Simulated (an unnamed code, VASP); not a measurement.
**Al (zigzag Al chain) in two plane-wave programs**

One calculation is typed for both programs; each brings its own data sets. How far apart do they land? Of the first pair: The structure shown is the start of the unnamed-code relaxation below; VASP solves that cell, so the two are compared at the walk's first step.

Program: the unnamed code. Level of theory: plane waves, with VASP 6.6.1 beside it; PBE. Results are calculated unless marked as measured.

In doubt: warnings of the run leave room for a lower electronic state (step 2), so energies may not be the lowest and differences between runs may mislead.

### Step 1. The structure

The cell holds 2 atoms: 2 Al. Its edges and angles: a = 9.000 Å, b = 7.500 Å, c = 4.060 Å, α = 90.0°, β = 90.0°, γ = 90.0°. Vacuum lies along a and b. The structure's axis is c.

### Step 2. The unnamed code: relaxation, PBE

The unnamed code runs on its default PAW (the set named soft_2) files.

The two programs are compared at the cell with which this relaxation starts, whose forces are those of its first step.

input.yaml reads:

```yaml
crystal:
  lattice:
    - [9.0, 0.0, 0.0]
    - [0.0, 7.5, 0.0]
    - [0.0, 0.0, 4.059793032]
  atoms:
    - { symbol: Al, position: [0.440038049, 0.5, 0.0], spin: 0.5 }
    - { symbol: Al, position: [0.559961951, 0.5, 0.5], spin: 0.5 }
magnetization:
  spin_polarized: true
kpoints:
  mp_grid: { grid: [1, 1, 20] }
scf:
  occupations: { method: fermi_dirac, width: 0.05 }
hamiltonian:
  xc: pbe
relax:
  cell: { fix: [a, b, alpha, beta, gamma] }
  max_steps: 60
```

The run is started by

```
$ dft run input.yaml --threads 4 --pin off --max-ram 8192MiB --backend cpu --events-out ev --progress --plain --runs-dir out
```

Numbers of over 12 decimals in the logs are rounded to 6 here.

Log:

```text
Engine: dft, aarch64-unknown-linux-gnu
Pseudopotentials: kind: paw
Pseudopotential: Al, paw, valence charge 3, recommended cutoff 420 eV (normal), Al.paw
Functional definition: PBE
  parameter kappa = 0.804
  parameter beta = 0.066725
  exchange = pbe_x(kappa = kappa, mu = beta*pi^2/3)
  correlation = pbe_c(beta = beta)
Crystal: 2 atoms, lattice volume = 274.036 Å³
Basis set: ecut = 420 eV, 5363 PW (Γ), exchange–correlation on 128×108×60 points (8 copies of the dense FFT grid, shifted against one another)
Bands: 8, of which v1, the nominal top of the filled ones, is band 3 counted from 1 (2 counted from 0)
Symmetry: 8 space group operations
Space group: Pmma (ITA 51), of the structure as read, at distance tolerance 6.5e-5 Å
Magnetic group: BNS 51.289 (UNI 387), of the structure as read, at distance tolerance 6.5e-5 Å
k-points: 11 of 20
Non-local potential: Al, projectors of the file, l = 0: 2, l = 1: 2, l = 2: 1
PAW form: soft (Blöchl's): semilocal exchange-correlation on the pseudo side does not see the compensation charge
PAW one-centre angular grid: Al, 110 points (default); XC on 64 Gauss nodes
Initial density: superposition of atomic densities (neutral atoms: chi_scale 0, normalization atom)
Starting moments: Σ|m| = 1 μB on 2 of 2 sites
Initial wavefunctions: pseudopotential atomic-orbital guess
Functional: x = pbe(κ = 0.804, μ = 0.219515), c = pbe(β = 0.066725)
SCF iter   1: F=—  HF=-1071.384828 eV  |F-HF|=—  |Δ(HF+E_count)|=         —  Δρ=1.03e-2 (↑8.45e-3 ↓1.03e-2)  dr2=1.88e0  dr2_m=1.32e-2  M=0.554 μB ∫|m|=0.554 μB  β_m=0.30  ethr=3.10e-3  ⟨swp⟩=8.0  Hψ=1926  notcnv=0
preconditioner: auto → LDOS  [metal: Δε(μ)=0.079 eV  Ē_g=6.337 eV  σ=0.050 eV  W_gap=0.37  n_scr=10 (ndim 8)  ℏωp=5.5 eV  f_vac=0.430  D(μ)=2.60/eV (n_scr^D=8)]
spin=Collinear: LDOS preconditioning applied to the charge; magnetization (m = ρ↑ − ρ↓) channel mixes plain (no charge-response kernel on spin).
SCF iter   2: F=—  HF=-1071.057895 eV  |F-HF|=—  |Δ(HF+E_count)|=   3.27e-1  Δρ=6.06e-3 (↑5.51e-3 ↓6.06e-3)  dr2=7.98e-1  dr2_m=5.16e-3  M=0.553 μB ∫|m|=0.553 μB  β_m=0.30  ethr=3.10e-3  ⟨swp⟩=2.9  Hψ=493  notcnv=0  defer=1
SCF iter   3: F=—  HF=-1070.795454 eV  |F-HF|=—  |Δ(HF+E_count)|=   2.62e-1  Δρ=2.34e-3 (↑2.15e-3 ↓2.34e-3)  dr2=4.74e-2  dr2_m=4.36e-3  M=0.450 μB ∫|m|=0.450 μB  β_m=0.30  ethr=3.10e-3  ⟨swp⟩=2.9  Hψ=388  notcnv=0  defer=1
SCF iter   4: F=—  HF=-1070.839930 eV  |F-HF|=—  |Δ(HF+E_count)|=   4.45e-2  Δρ=2.08e-3 (↑1.21e-3 ↓2.08e-3)  dr2=5.93e-2  dr2_m=2.96e-3  M=0.400 μB ∫|m|=0.400 μB  β_m=0.30  ethr=7.90e-4  ⟨swp⟩=3.0  Hψ=461  notcnv=0  defer=1
SCF iter   5: F=—  HF=-1070.829230 eV  |F-HF|=—  |Δ(HF+E_count)|=   1.07e-2  Δρ=1.27e-3 (↑1.27e-3 ↓1.01e-3)  dr2=2.62e-3  dr2_m=2.70e-3  M=0.335 μB ∫|m|=0.335 μB  β_m=0.30  ethr=7.90e-4  ⟨swp⟩=2.6  Hψ=337  notcnv=0  defer=1
SCF iter   6: F=—  HF=-1070.834890 eV  |F-HF|=—  |Δ(HF+E_count)|=   5.66e-3  Δρ=1.12e-3 (↑7.93e-4 ↓1.12e-3)  dr2=3.23e-3  dr2_m=2.11e-3  M=0.291 μB ∫|m|=0.291 μB  β_m=0.30  ethr=4.36e-5  ⟨swp⟩=2.1  Hψ=346  notcnv=0  defer=1
SCF iter   7: F=—  HF=-1070.836959 eV  |F-HF|=—  |Δ(HF+E_count)|=   2.07e-3  Δρ=7.85e-4 (↑7.74e-4 ↓7.85e-4)  dr2=2.72e-5  dr2_m=1.52e-3  M=0.258 μB ∫|m|=0.258 μB  β_m=0.30  ethr=4.36e-5  ⟨swp⟩=2.7  Hψ=298  notcnv=0  defer=1
SCF iter   8: F=—  HF=-1070.839099 eV  |F-HF|=—  |Δ(HF+E_count)|=   2.14e-3  Δρ=6.70e-4 (↑6.63e-4 ↓6.70e-4)  dr2=1.84e-5  dr2_m=1.11e-3  M=0.229 μB ∫|m|=0.229 μB  β_m=0.30  ethr=4.53e-7  ⟨swp⟩=2.0  Hψ=244  notcnv=0  defer=1
SCF iter   9: F=—  HF=-1070.840724 eV  |F-HF|=—  |Δ(HF+E_count)|=   1.62e-3  Δρ=5.75e-4 (↑5.75e-4 ↓5.58e-4)  dr2=7.91e-6  dr2_m=8.05e-4  M=0.204 μB ∫|m|=0.204 μB  β_m=0.30  ethr=3.07e-7  ⟨swp⟩=2.0  Hψ=255  notcnv=0  defer=1
Mixer restart at iter 9: flushing history
spin-set hold released at iteration 9 (site moments contracting): the magnetisation degrees of freedom join the quasi-Newton model from the next iteration; the mixer history was flushed
SCF iter  10: F=—  HF=-1070.841926 eV  |F-HF|=—  |Δ(HF+E_count)|=   1.20e-3  Δρ=4.90e-4 (↑4.90e-4 ↓4.86e-4)  dr2=4.04e-6  dr2_m=5.98e-4  M=0.182 μB ∫|m|=0.182 μB  β_m=0.39  ethr=1.32e-7  ⟨swp⟩=2.0  Hψ=242  notcnv=0  defer=1
SCF iter  11: F=—  HF=-1070.844938 eV  |F-HF|=—  |Δ(HF+E_count)|=   3.01e-3  Δρ=2.43e-4 (↑2.40e-4 ↓2.43e-4)  dr2=1.74e-6  dr2_m=1.46e-4  M=0.105 μB ∫|m|=0.105 μB  β_m=0.69  ethr=6.73e-8  ⟨swp⟩=3.2  Hψ=316  notcnv=0  defer=1
SCF iter  12: F=—  HF=-1070.846298 eV  |F-HF|=—  |Δ(HF+E_count)|=   1.36e-3  Δρ=9.20e-5 (↑5.43e-5 ↓9.20e-5)  dr2=1.06e-5  dr2_m=1.29e-5  M=0.030 μB ∫|m|=0.032 μB  β_m=0.85  ethr=2.89e-8  ⟨swp⟩=3.6  Hψ=352  notcnv=0  defer=1
SCF iter  13: F=—  HF=-1070.846444 eV  |F-HF|=—  |Δ(HF+E_count)|=   1.46e-4  Δρ=4.01e-5 (↑4.01e-5 ↓3.10e-5)  dr2=5.70e-7  dr2_m=3.08e-6  M=0.012 μB ∫|m|=0.014 μB  β_m=0.92  ethr=2.89e-8  ⟨swp⟩=3.0  Hψ=318  notcnv=0  defer=1
[...]
SCF iter   7: F=—  HF=-1072.824059 eV  |F-HF|=—  |Δ(HF+E_count)|=   1.47e-8  Δρ=3.56e-7 (↑3.56e-7 ↓3.44e-7)  dr2=4.95e-11  dr2_m=1.78e-10  M=0.000 μB ∫|m|=0.000 μB  β_m=0.95  ethr=2.97e-11  ⟨swp⟩=3.0  Hψ=297  notcnv=0
SCF iter   8: F=-1072.824059 eV  HF=-1072.824059 eV  |F-HF|=4.07e-11  |Δ(HF+E_count)|=   1.87e-9  Δρ=6.41e-8 (↑6.29e-8 ↓6.41e-8)  dr2=4.82e-12  dr2_m=5.42e-12  M=0.000 μB ∫|m|=0.000 μB  ethr=1.00e-12  ⟨swp⟩=7.0  Hψ=669  notcnv=0
the starting moments were not kept: the SCF closed with an absolute magnetisation of 1.1e-5 μB, where they sum to 1 μB in size (2 sites). That is at most 0.1 of that sum. Measured as dr2_m measures the in/out step, that magnetisation stands 7.0e-12 eV from none, at or under the dr2_threshold of 2.0e-11 eV: it is no larger than a step whose dr2_m would equal this threshold.
SCF 17 converged in 8 iterations: F = -1072.824059 eV  dr2 = 4.82e-12
relax step  17: F+E_penalty+E_count = -1072.82405912 eV  Δ(F+E_penalty+E_count) = -1.437e-3 eV  max|allowed force component| = 3.798e-3 eV/Å  Δτ_max = 0.0124 Å  P = -0.041 GPa  Ω = 165.645 Å³  energy of the carried Pulay correction = +5.427e-3 eV  fix = [a, b, alpha, beta, gamma]  reactions: a -0.483, b +0.276 GPa  (8 SCF iters, accepted)
[...]
relax step  18: F+E_penalty+E_count = -1072.82409116 eV  Δ(F+E_penalty+E_count) = -3.204e-5 eV  max|allowed force component| = 8.887e-4 eV/Å  Δτ_max = 0.0007 Å  P = -0.069 GPa  Ω = 165.813 Å³  energy of the carried Pulay correction = +5.417e-3 eV  fix = [a, b, alpha, beta, gamma]  reactions: a -0.475, b +0.276 GPa  (7 SCF iters, accepted)
[...]
relax step  19: F+E_penalty+E_count = -1072.82330887 eV  Δ(F+E_penalty+E_count) = +7.823e-4 eV  max|allowed force component| = 8.851e-4 eV/Å  Δτ_max = 0.0000 Å  P = -0.076 GPa  Ω = 165.813 Å³  fix = [a, b, alpha, beta, gamma]  reactions: a -0.481, b +0.270 GPa  stress off target by 1.68e-2 GPa on what of the cell is left free  SCF on the basis re-selected at this cell (its energy is not comparable with the rows above)  (5 SCF iters)
basis re-selected at this cell: Δ(F+E_penalty+E_count) = +7.823e-4 eV, ΔP = -0.007 GPa vs the last step (what re-selecting the basis moved, of the pressure what is left beyond the Pulay correction that the steps carried, after the strain that the cell walked since its last selection, with what the two solves' SCF thresholds leave and, on support functions, any second-order correction that the steps lacked; it is no measure of the basis error at this ecutwfc). The dense FFT grid was sized anew with the basis: this SCF ran on 64×54×18 points, the steps before it on 64×54×30, so part of this shift can come from that change (see relax.cell in the input reference). [rest of the remark cut]
SCF converged after 5 iterations
Magnetization: -0.0000 μB (3.0000 up, 3.0000 down)
Absolute magnetization: 0.0000 μB (∫|ρ↑−ρ↓|, with the PAW one-centre terms)
Spin contamination: 0.0000 ħ² per cell (⟨S²⟩ above its minimum at these occupations)
Per-site moments (μB) at R_I (Å): [(-7.550112756234852e-8, 1.013301), (-7.550112756104868e-8, 1.013301)]
Free energy (F): -1072.823309 eV
Harris-Foulkes:  -1072.823309 eV  (|F-HF|=1.32e-11)
Internal energy: -1072.811937 eV  (E = F + TS)
E sigma→0 (E₀):  -1072.817623 eV
Entropy (-TS):   -0.011372 eV (-5.686 meV/atom)
Fermi energy:    -1.642916 eV
--- Per-component energies (eV) ---
  E_band       = -31.043024
  E_kinetic    = 40.279050
  E_local      = -179.715858  (includes V_loc(G=0)·N_el)
  E_nonlocal   = 21.810315
  E_hartree    = 73.257800
  E_xc         = -75.381120
  E_vxc        = -52.343306  (∫ρ·V_xc dr)
  E_paw        = -934.957102  (= ΣΔE_a)
  E_vpaw       = -7.588821  (= ΣTr[D̂ρ^β])
  E_aug_tail   = -0.000004  (compensation charges beyond the density's cutoff)
  E_ewald      = -18.105018
  E_smearing   = -0.011372  (= −TS)
  E_closure    = -0.000000  (closes the sum)
  Σ components = -1072.823309   (vs F -1072.823309, Δ=0.00e0)
--- Forces (eV/Å), atoms counted from 1 ---
  atom   1  Al     0.00088514     0.00000000     0.00000000
  atom   2  Al    -0.00088514     0.00000000     0.00000000
  max |Σ_I F_I| component: 0.00e0 eV/Å
--- Stress (GPa, compression-positive) ---
       -0.481244       0.000000       0.000000
        0.000000       0.270258       0.000000
        0.000000       0.000000      -0.016775
  P = ⅓ Tr σ = -0.0759 GPa (-0.759 kbar)
--- Relaxed structure (18 steps of the walk, 17 accepted, 1 SCFs on fresh bases) ---
  F+E_penalty+E_count = -1072.82330887 eV   max|allowed force component| = 8.851e-4 eV/Å   (the final SCF, on the basis selected at the relaxed cell)
  cell:  # Å, volume = 165.8129 Å³
    - [9.0, 0.0, 0.0]
    - [0.0, 7.5, 0.0]
    - [0.0, 0.0, 2.456487]
  atoms:
    - { symbol: Al, position: [0.366649, 0.5, 0.0] }
    - { symbol: Al, position: [0.633351, 0.5, 0.5] }
```

Run time: 30 s. Hardware: 4 threads of Arm Neoverse V1, shared host.

### Step 3. VASP: single point, PBE, start cell, pair 1

The same cell, functional, mesh and smearing now go to VASP, with its own data sets.

Lines of VASP's logs that name or quote its potential files are left out.

INCAR reads:

```
SYSTEM = Al
PREC = Accurate
ENCUT = 400
EDIFF = 1E-06
NELM = 200
ISMEAR = -1
SIGMA = 0.05
LREAL = .FALSE.
ALGO = Normal
GGA = PE
NBANDS = 10
ISPIN = 2
MAGMOM = -0 -0
LORBIT = 11
LWAVE = .FALSE.
LCHARG = .FALSE.
ISIF = 2
LASPH = .TRUE.
GGA_COMPAT = .FALSE.
```

POSCAR reads:

```
Al
1.0
    9.0000000000      0.0000000000      0.0000000000
    0.0000000000      7.5000000000      0.0000000000
    0.0000000000      0.0000000000      4.0597930000
Al
2
Direct
    0.4400380000      0.5000000000      0.0000000000
    0.5599620000      0.5000000000      0.5000001232
```

KPOINTS reads:

```
Automatic mesh
0
Gamma
1 1 20
0 0 0
```

PAW data sets: Al (PBE family, release 64).

The run is started by

```
$ mpirun -np 1 vasp_std
```

Log:

```text
[banner, memory and clock lines left out]
running    1 mpi-ranks, on    1 nodes
 distrk:  each k-point on    1 cores,    1 groups
 distr:  one band on    1 cores,    1 groups

 POSCAR found type information on POSCAR Al
 POSCAR found :  1 types and       2 ions
 LDA part: xc-table for (Slater+PW92), standard interpolation
 POSCAR, INCAR and KPOINTS ok, starting setup
 FFT: planning ... GRIDC
 FFT: planning ... GRID_SOFT
 FFT: planning ... GRID
 WAVECAR not read
 entering main loop
       N       E                     dE             d eps       ncg     rms          rms(c)
DAV:   1     0.125882415938E+02    0.12588E+02   -0.13629E+03   440   0.285E+02
DAV:   2    -0.306996477073E+01   -0.15658E+02   -0.15198E+02   650   0.461E+01
DAV:   3    -0.392245731286E+01   -0.85249E+00   -0.82903E+00   572   0.110E+01
DAV:   4    -0.393678508159E+01   -0.14328E-01   -0.14321E-01   608   0.197E+00
DAV:   5    -0.393732003307E+01   -0.53495E-03   -0.53491E-03   596   0.360E-01    0.334E+00
DAV:   6    -0.343726097876E+01    0.50006E+00   -0.54856E-01   470   0.221E+00    0.145E+00
DAV:   7    -0.333165747089E+01    0.10560E+00   -0.32283E-01   510   0.185E+00    0.326E-01
DAV:   8    -0.333063216865E+01    0.10253E-02   -0.24778E-02   630   0.690E-01    0.144E-01
DAV:   9    -0.333009722167E+01    0.53495E-03   -0.12408E-03   472   0.166E-01    0.675E-02
DAV:  10    -0.333053997562E+01   -0.44275E-03   -0.93728E-04   468   0.115E-01    0.570E-02
DAV:  11    -0.333118517827E+01   -0.64520E-03   -0.19563E-04   494   0.638E-02    0.292E-02
DAV:  12    -0.333193641341E+01   -0.75124E-03   -0.26427E-04   486   0.857E-02    0.173E-02
DAV:  13    -0.333240409652E+01   -0.46768E-03   -0.58624E-05   448   0.435E-02    0.662E-03
DAV:  14    -0.333249038476E+01   -0.86288E-04   -0.11422E-05   490   0.178E-02    0.633E-03
DAV:  15    -0.333250132164E+01   -0.10937E-04   -0.24719E-06   502   0.688E-03    0.348E-03
DAV:  16    -0.333250030957E+01    0.10121E-05   -0.96972E-07   462   0.461E-03    0.897E-04
DAV:  17    -0.333250132891E+01   -0.10193E-05   -0.10538E-07   484   0.175E-03    0.627E-04
DAV:  18    -0.333250272176E+01   -0.13929E-05   -0.13363E-07   478   0.163E-03    0.284E-04
DAV:  19    -0.333250295656E+01   -0.23479E-06   -0.14879E-08   530   0.646E-04
   1 F= -.33325030E+01 E0= -.33229465E+01  d E =-.191129E-01  mag=    -0.0000
```

[end of part 1 of 2]

[Lines on the potential files, build, host, timing and source positions are cut from VASP's logs without a mark.]

[Logs are printed without paths, hosts, clocks, repeated set-up lines and the standing remarks that a program may print on its own settings, such as how far it seeks lower states.]

[Hosts, paths, dates, database ids (printed as entryN), source tags and the programs' standing remarks are cut or masked in the printed files.]

[VASP runs that did not converge can be left out without a line of their own.]
